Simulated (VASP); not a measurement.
Set up this calculation in VASP 6.6.1, as the native input.

- Task: single point
- Functional: PBE
- Dispersion: D3(BJ)
- Potentials or basis: VASP PAW PBE potentials, release 64 (Ta_pv, S, Se)
- Cutoff: 520 eV
- k mesh: 15 × 15 × 1
- Occupations: gaussian, width 0.1 eV
- Spin: no spin polarisation
- Dipole correction: yes
- Further INCAR settings: ALGO = Fast; EDIFF = 1e-06; NBANDS = 18

The structure of TaSeS lies in POSCAR:

```
TaSeS
1.0
    3.4014425588      0.0000000000      0.0000000000
   -1.7007212794      2.9457356654      0.0000000000
    0.0000000000      0.0000000000     32.0000000000
Ta S Se
1 1 1
Direct
    0.0000000000      0.0000000000      0.5021706195
    0.3333333333      0.6666666667      0.5489412583
    0.6666666667      0.3333333333      0.4488881222
```

The cell was built by a generator and needn't be a form met in nature.

The input as run:

INCAR

```
  PREC = Accurate
  ENCUT = 520
  EDIFF = 1E-6
  ISMEAR = 0
  SIGMA = 0.1
  LREAL = False
  LASPH = True
  NELM = 100
  ALGO = Fast
  ISIF = 2
  LWAVE = False
  LCHARG = True
  LDIPOL = True
  IDIPOL = 3
  DIPOL = 0.5 0.5 0.500
  GGA = PE
  IVDW = 12
  LELF = True
  LVHAR = True
  LVACPOTAV = True
  NBANDS = 18
```

KPOINTS

```
Automatic mesh
0
Gamma
  15 15 1
```

Potentials or basis: VASP PAW PBE potentials, release 64 (Ta_pv, S, Se).

The run is started by

```bash
$ cat potpaw_PBE.64/Ta_pv/POTCAR potpaw_PBE.64/S/POTCAR potpaw_PBE.64/Se/POTCAR > POTCAR
$ mpirun -np 1 vasp_std > vasp.out
```

Results of the run:

```
Largest force                   : 0.032 eV/Å
Band gap on the k mesh          : none (metal or under the smearing width)
Dispersion energy per atom      : -0.299 eV
Work function of the upper face : 5.02 eV
Work function of the lower face : 4.63 eV
```

Wall time 3.5 min on 1 thread of Intel(R) Xeon(R) Platinum 8488C (Sapphire Rapids), with other jobs on the host, peak memory 0.58 GiB.
